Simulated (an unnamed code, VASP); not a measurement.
# TiSi2Te2H2 (1T-TiTe2 under H-SiSi-H chair, AC) in two plane-wave programs, part 2 of 2

One calculation is typed for both programs; each brings its own data sets. How far apart do they land? Of the first pair: The structure shown is the start of the unnamed-code relaxation below; VASP solves that cell, so the two are compared at the walk's first step.

VASP 6.6.1 and the unnamed code.

So far: Starting point; the unnamed code: relaxation, PBE with D3(BJ); VASP: single point, PBE with D3(BJ), start cell, pair 1.

## 3. VASP: single point, PBE with D3(BJ), start cell, pair 1 (continued)

Level of this step: PBE with D3(BJ), no spin polarisation; plane waves and PAW (Te, Ti_sv, H, Si) (VASP).

Numbers of over 12 decimals in the logs are rounded to 6 here.

From OUTCAR (step 3):

```text
ion  position               nearest neighbor table
   1  0.667  0.333  0.182-   3 2.82   3 2.82   3 2.82
   2  0.333  0.667  0.266-   3 2.82   3 2.82   3 2.82
   3  0.000  0.000  0.224-   1 2.82   1 2.82   2 2.82   2 2.82   1 2.82   2 2.82
   4  0.333  0.667  0.330-   6 1.42
   5  0.000  0.000  0.411-   7 1.42
   6  0.333  0.667  0.362-   4 1.42   7 2.26   7 2.26   7 2.26
   7  0.000  0.000  0.379-   5 1.42   6 2.26   6 2.26   6 2.26

  LATTYP: Found a hexagonal cell.
 ALAT       =     3.7065000000
 C/A-ratio  =    11.8472529340

 Subroutine GETGRP returns: Found  6 space group operations
 (whereof  6 operations were pure point group operations)

The static configuration has the point symmetry C_3v.

 Found     12 irreducible k-points:

   k-points           NKPTS =     12   k-points in BZ     NKDIM =     12   number of bands    NBANDS=     24

   dimension x,y,z NGX =    24 NGY =   24 NGZ =  288
   dimension x,y,z NGXF=    48 NGYF=   48 NGZF=  576

   ENCUT  =  400.0 eV  29.40 Ry    5.42 a.u.   6.04  6.04 71.61*2*pi/ulx,y,z

   NELECT =      34.0000    total number of electrons

 k-points in reciprocal lattice and weights: Automatic mesh
   0.00000000  0.00000000  0.00000000       0.012
   0.11111111  0.00000000  0.00000000       0.074
   0.22222222  0.00000000  0.00000000       0.074
   0.33333333  0.00000000  0.00000000       0.074
   0.44444444  0.00000000  0.00000000       0.074
   0.11111111  0.11111111  0.00000000       0.074
   0.22222222  0.11111111  0.00000000       0.148
   0.33333333  0.11111111  0.00000000       0.148
   0.44444444  0.11111111  0.00000000       0.074
   0.22222222  0.22222222  0.00000000       0.074
   0.33333333  0.22222222  0.00000000       0.148
   0.33333333  0.33333333  0.00000000       0.025

 dipolmoment           0.000000      0.000000     -0.009859 electrons x Angstroem

 average (electrostatic) potential at core
       1 -96.1491       2 -96.1666       3 -83.6796       4 -39.0146       5 -38.9437
       6 -90.5812       7 -90.6070

 E-fermi :  -2.1328

 k-point     1 :       0.0000    0.0000    0.0000
  band No.  band energies     occupation
    ...
     11      -3.6364      2.00000
     12      -3.2333      2.00000
     13      -3.2333      2.00000
     14      -2.2560      1.84317
     15      -2.2560      1.84316
     16      -1.6995      0.00034
     17      -1.5701      0.00003
     18      -1.5701      0.00003
     19      -0.7558      0.00000
     20      -0.7558      0.00000
    ...

 k-point     2 :       0.1111    0.0000    0.0000
  band No.  band energies     occupation
    ...
     12      -3.3070      2.00000
     13      -3.2239      2.00000
     14      -3.1047      2.00000
     15      -2.5588      1.99960
     16      -2.3404      1.96900
     17      -1.8730      0.01102
     18      -1.6884      0.00028
     19      -0.8885      0.00000
     20      -0.6048      0.00000
     21       0.4768      0.00000
    ...

 k-point     3 :       0.2222    0.0000    0.0000
  band No.  band energies     occupation
    ...
     13      -3.9904      2.00000
     14      -3.2684      2.00000
     15      -3.1789      2.00000
     16      -3.1266      2.00000
     17      -2.2801      1.90020
     18      -1.8710      0.01058
     19      -0.8607      0.00000
     20      -0.5838      0.00000
     21      -0.0076      0.00000
     22       0.4089      0.00000
    ...

 Edisp (eV)   -1.63252

  Total       1.39669     1.39669     2.55330     0.00000     0.00000     0.00000
  in kB       4.28321     4.28321     7.83018     0.00000     0.00000     0.00000
  external pressure =        5.47 kB  Pullay stress =        0.00 kB

  energy-cutoff  :      400.00
  volume of cell :      522.44
      direct lattice vectors                 reciprocal lattice vectors
     3.706500000  0.000000000  0.000000000     0.269796304  0.155766976  0.000000000
    -1.853250000  3.209923000  0.000000000     0.000000000  0.311533953  0.000000000
     0.000000000  0.000000000 43.911843000     0.000000000  0.000000000  0.022772900

 POSITION                                       TOTAL-FORCE (eV/Angst)
 -----------------------------------------------------------------------------------
      1.85325      1.06997      8.00000         0.000000     -0.000000      0.701909
      0.00000      2.13995     11.67592        -0.000000      0.000000     -0.872957
      0.00000      0.00000      9.83796         0.000000      0.000000      0.044519
      0.00000      2.13995     14.47592         0.000000      0.000000     -1.497324
      0.00000      0.00000     18.05592         0.000000      0.000000      1.571901
      0.00000      2.13995     15.89592        -0.000000      0.000000      0.936872
      0.00000      0.00000     16.63592         0.000000      0.000000     -0.884919
 -----------------------------------------------------------------------------------
    total drift:                                0.000000     -0.000041     -0.000207

  FREE ENERGIE OF THE ION-ELECTRON SYSTEM (eV)
  ---------------------------------------------------
  free  energy   TOTEN  =       -34.9107850339 eV

  energy  without entropy=      -34.9003647210  energy(sigma->0) =      -34.90557488

 vacuum level on the upper side and lower side of the slab         2.550         2.701

 total charge
# of ion       s       p       d       tot
------------------------------------------
    1        1.387   1.975   0.033   3.395
    2        1.389   1.978   0.034   3.401
    3        2.159   6.109   1.836  10.103
    4        0.597   0.018   0.000   0.615
    5        0.598   0.017   0.000   0.614
    6        0.751   1.067   0.000   1.819
    7        0.749   1.065   0.000   1.814
--------------------------------------------------
tot          7.629  12.229   1.903  21.761

[... 3 further parts left out ...]
```

This run has no spin polarisation, so a moment on Ti, if there is one, isn't seen.

## 4. Comparison

Known differences besides the potentials themselves: the unnamed code cuts the interaction across the vacuum, VASP repeats the sheet with a dipole correction (LDIPOL); the data sets hold 54 valence electrons in the unnamed code (on its default PAW (the set named soft_2) files) and 34 in VASP; the cutoff is 420 eV in the unnamed code and 400 eV in VASP. Total energies have different zeros and are not compared.

Forces (eV/Å; atoms numbered as in POSCAR):

| atom | unnamed code x, y, z | VASP x, y, z |
| --- | --- | --- |
| Te1 | 0.000, 0.000, 0.715 | 0.000, 0.000, 0.702 |
| Te2 | 0.000, 0.000, -0.886 | 0.000, 0.000, -0.873 |
| Ti3 | 0.000, 0.000, 0.044 | 0.000, 0.000, 0.045 |
| H4 | 0.000, 0.000, -1.500 | 0.000, 0.000, -1.497 |
| H5 | 0.000, 0.000, 1.576 | 0.000, 0.000, 1.572 |
| Si6 | 0.000, 0.000, 0.941 | 0.000, 0.000, 0.937 |
| Si7 | 0.000, 0.000, -0.890 | 0.000, 0.000, -0.885 |

The forces differ by 4.4 meV/Å r.m.s., which is 0.7 % of the r.m.s. force of 0.603 eV/Å (both taken over all components). Where the cell holds vacuum, a pressure given here is an average over it and none of the material.

## 5. The unnamed code: relaxation, PBE with D3(BJ)

This run makes the geometry at which the two programs are then compared.

The structure compared here is the end of the unnamed-code relaxation.

This is the run of step 2 again, met here at its other cell.

## 6. VASP: single point, PBE with D3(BJ), relaxed cell, pair 2

The same cell, functional, mesh and smearing now go to VASP, with its own data sets.

INCAR reads:

```
SYSTEM = TiSi2Te2H2
PREC = Accurate
ENCUT = 400
EDIFF = 1E-06
NELM = 120
ISMEAR = -1
SIGMA = 0.05
LREAL = .FALSE.
ALGO = Normal
GGA = PE
IVDW = 12
NBANDS = 24
LASPH = .TRUE.
LORBIT = 11
LWAVE = .FALSE.
LCHARG = .FALSE.
ISIF = 2
LDIPOL = .TRUE.
IDIPOL = 3
DIPOL = 0.5 0.5 0.309
LVHAR = .TRUE.
GGA_COMPAT = .FALSE.
NELMDL = -8
KPAR = 2
```

POSCAR reads:

```
TiSi2Te2H2
1.0
    3.7802052549      0.0000000000      0.0000000000
   -1.8901026275      3.2737537823      0.0000000000
    0.0000000000      0.0000000000     43.9118433116
Te Ti H Si
2 1 2 2
Direct
    0.6666666667      0.3333333333      0.1824112492
    0.3333333333      0.6666666667      0.2606448834
    0.0000000000      0.0000000000      0.2216131172
    0.3333333333      0.6666666667      0.3293918021
    0.0000000000      0.0000000000      0.4151717614
    0.3333333333      0.6666666667      0.3635637124
    0.0000000000      0.0000000000      0.3810089621
```

KPOINTS reads:

```
Automatic mesh
0
Gamma
9 9 1
0 0 0
```

The projector-augmented-wave data sets are Te, Ti_sv, H and Si (PBE family, release 64).

Started as:

```console
> mpirun -np 2 vasp_std
```

The program printed:

```text
[... set-up lines as in an earlier step ...]
 entering main loop
       N       E                     dE             d eps       ncg     rms          rms(c)
DAV:   1     0.189176633248E+03    0.18918E+03   -0.11628E+04   704   0.827E+02
DAV:   2    -0.119853860185E+02   -0.20116E+03   -0.19521E+03   848   0.213E+02
DAV:   3    -0.347805652616E+02   -0.22795E+02   -0.22687E+02   936   0.671E+01
DAV:   4    -0.366796677310E+02   -0.18991E+01   -0.18937E+01   920   0.170E+01
[...]
DAV:  29    -0.336028122031E+02   -0.62869E-05   -0.15298E-07   504   0.121E-03    0.390E-04
DAV:  30    -0.336028148720E+02   -0.26688E-05   -0.64301E-08   496   0.755E-04    0.264E-04
DAV:  31    -0.336028158492E+02   -0.97720E-06   -0.12612E-08   448   0.451E-04
   1 F= -.35166629E+02 E0= -.35159556E+02  d E =-.141461E-01
```

Parts of OUTCAR (step 6):

```text
 Edisp (eV)   -1.56381

  Total      -0.17047    -0.17047    -0.18249     0.00000     0.00000     0.00000
  in kB      -0.50260    -0.50260    -0.53803     0.00000     0.00000     0.00000
  external pressure =       -0.51 kB  Pullay stress =        0.00 kB

 POSITION                                       TOTAL-FORCE (eV/Angst)
 -----------------------------------------------------------------------------------
      1.89010      1.09125      8.01001         0.000000     -0.000000     -0.009561
     -0.00000      2.18250     11.44540        -0.000000     -0.000000      0.008794
      0.00000      0.00000      9.73144        -0.000000     -0.000000      0.001028
     -0.00000      2.18250     14.46420        -0.000000      0.000000      0.007088
      0.00000      0.00000     18.23096        -0.000000     -0.000000     -0.008858
     -0.00000      2.18250     15.96475         0.000000     -0.000000     -0.011555
      0.00000      0.00000     16.73081        -0.000000     -0.000000      0.013064
 -----------------------------------------------------------------------------------
    total drift:                               -0.000000     -0.000000     -0.000356

  FREE ENERGIE OF THE ION-ELECTRON SYSTEM (eV)
  ---------------------------------------------------
  free  energy   TOTEN  =       -35.1666293351 eV

  energy  without entropy=      -35.1524832127  energy(sigma->0) =      -35.15955627

[... 1 part as in an earlier step ...]

[... 2 further parts left out ...]
[key lines of the parts left out:]
E-fermi :  -2.3141
```

## 7. Side by side

What differs besides the data sets and the points named for the pairs above, as far as they apply: the data sets hold 54 valence electrons in the unnamed code (on its default PAW (the set named soft_2) files) and 34 in VASP. Total energies have different zeros and are not compared.

The largest component of a force difference here is 12 meV/Å. Where the cell holds vacuum, a pressure given here is an average over it and none of the material.

## 8. What came out

| Item | Value |
| --- | --- |
| r.m.s. force difference (single point, PBE with D3(BJ), start cell, pair 1) | 0.72 % of the r.m.s. force |
| r.m.s. force difference (single point, PBE with D3(BJ), relaxed cell, pair 2) | 4.1 meV/Å |

What this shows: The r.m.s. force difference is 4.1 meV/Å (single point, PBE with D3(BJ), relaxed cell, pair 2), within the 12 meV/Å picked in this series as the mark of a large difference. The data sets hold unlike numbers of valence electrons (54 in the unnamed code and 34 in VASP), so part of the differences may come from the potentials. How closely two codes agree says nothing of how well the functional describes the real material.

[Lines on the potential files, build, host, timing and source positions are cut from VASP's logs without a mark.]

[Logs are printed without paths, hosts, clocks, repeated set-up lines and the standing remarks that a program may print on its own settings, such as how far it seeks lower states.]

[Hosts, paths, dates, database ids (printed as entryN), source tags and the programs' standing remarks are cut or masked in the printed files.]

[VASP runs that did not converge can be left out without a line of their own.]
